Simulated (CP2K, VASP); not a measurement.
An input for CP2K (LDA (Pade form), GPW, DZVP-MOLOPT-SR-GTH basis, GTH-PADE potentials (GTH_POTENTIALS)):

```
&GLOBAL
  PROJECT bulk
  RUN_TYPE ENERGY_FORCE
  PRINT_LEVEL LOW
&END GLOBAL
&FORCE_EVAL
  METHOD Quickstep
  STRESS_TENSOR ANALYTICAL
  &DFT
    BASIS_SET_FILE_NAME BASIS_MOLOPT
    POTENTIAL_FILE_NAME GTH_POTENTIALS
    &QS
      METHOD GPW
      EPS_DEFAULT 1E-10
    &END QS
    &MGRID
      CUTOFF 400
      REL_CUTOFF 40
      NGRIDS 4
    &END MGRID
    &SCF
      SCF_GUESS ATOMIC
      EPS_SCF 1E-6
      MAX_SCF 100
      ADDED_MOS 6
      &DIAGONALIZATION
        ALGORITHM STANDARD
      &END DIAGONALIZATION
      &MIXING
        METHOD BROYDEN_MIXING
        ALPHA 0.4
        NBUFFER 12
      &END MIXING
      &SMEAR ON
        METHOD FERMI_DIRAC
        ELECTRONIC_TEMPERATURE [K] 232.09
      &END SMEAR
    &END SCF
    &KPOINTS
      SCHEME MACDONALD 4 4 2 0.125 0.125 0.25
    &END KPOINTS
    &XC
      &XC_FUNCTIONAL PADE
      &END XC_FUNCTIONAL
    &END XC
    &PRINT
      &MO
        EIGENVALUES T
        OCCUPATION_NUMBERS T
        NDIGITS 8
        FILENAME mo
        &EACH
          QS_SCF 0
        &END EACH
        ADD_LAST NUMERIC
      &END MO
      &MULLIKEN OFF
      &END MULLIKEN
    &END PRINT
  &END DFT
  &SUBSYS
    &CELL
      A 4.67232000 0.00000000 0.00000000
      B -2.33616000 4.04634800 0.00000000
      C 0.00000000 0.00000000 8.30316000
      PERIODIC XYZ
    &END CELL
    &COORD
      SCALED
      Li       0.33333300     0.66666700     0.91263000
      Li       0.66666700     0.33333300     0.08737000
      Li       0.66666700     0.33333300     0.41263000
      Li       0.33333300     0.66666700     0.58737000
      Li       0.00000000     0.00000000     0.25000000
      Li       0.00000000     0.00000000     0.75000000
      Sb       0.66666700     0.33333300     0.75000000
      Sb       0.33333300     0.66666700     0.25000000
    &END COORD
    &KIND Li
      BASIS_SET DZVP-MOLOPT-SR-GTH-q3
      POTENTIAL GTH-PADE-q3
    &END KIND
    &KIND Sb
      BASIS_SET DZVP-MOLOPT-SR-GTH-q5
      POTENTIAL GTH-PADE-q5
    &END KIND
  &END SUBSYS
  &PRINT
    &FORCES ON
    &END FORCES
    &STRESS_TENSOR ON
    &END STRESS_TENSOR
  &END PRINT
&END FORCE_EVAL
```

Task: Translate it to VASP.

Result: One set of files that does it:

INCAR:
```
LMAXMIX  =  4
ENCUT  =  400   ! plane-wave cut-off (eV)
ALGO  =  Normal   ! blocked Davidson
ISMEAR  =  -1
NELM  =  100
EDIFF  =  1E-6   ! SCF stop (eV)
LWAVE  =  .FALSE.
SIGMA  =  0.02   ! width (eV)
LASPH  =  .TRUE.   ! aspherical one-centre terms
PREC  =  Accurate
SYSTEM  =  Li3Sb
LCHARG  =  .FALSE.
ISIF  =  2
LREAL  =  .FALSE.   ! projection in real space or not
```

**POSCAR**
```
Li3Sb
1
    4.6723200000     0.0000000000     0.0000000000
   -2.3361600000     4.0463480000     0.0000000000
    0.0000000000     0.0000000000     8.3031600000
Li Sb
6 2
Direct
  0.3333330000   0.6666670000   0.9126300000
  0.6666670000   0.3333330000   0.0873700000
  0.6666670000   0.3333330000   0.4126300000
  0.3333330000   0.6666670000   0.5873700000
  0.0000000000   0.0000000000   0.2500000000
  0.0000000000   0.0000000000   0.7500000000
  0.6666670000   0.3333330000   0.7500000000
  0.3333330000   0.6666670000   0.2500000000
```

File KPOINTS:
```
Automatic mesh
0
gamma
4 4 2
```

POTCAR, in this order: Li_sv Sb (LDA.64 set). Program: vasp_std.

Both are inputs of real runs that ended normally. What can't carry over is the choice of potentials or basis and its cut-off, and each code's defaults.

VASP's LDA is the Perdew-Zunger fit; the other code's may be Perdew-Wang, which differs slightly.

The structure comes from a computed database's Li3Sb entry (P6_3/mmc); how it stands against other phases isn't given here. The cell was not relaxed at this level, and it may have been scaled.
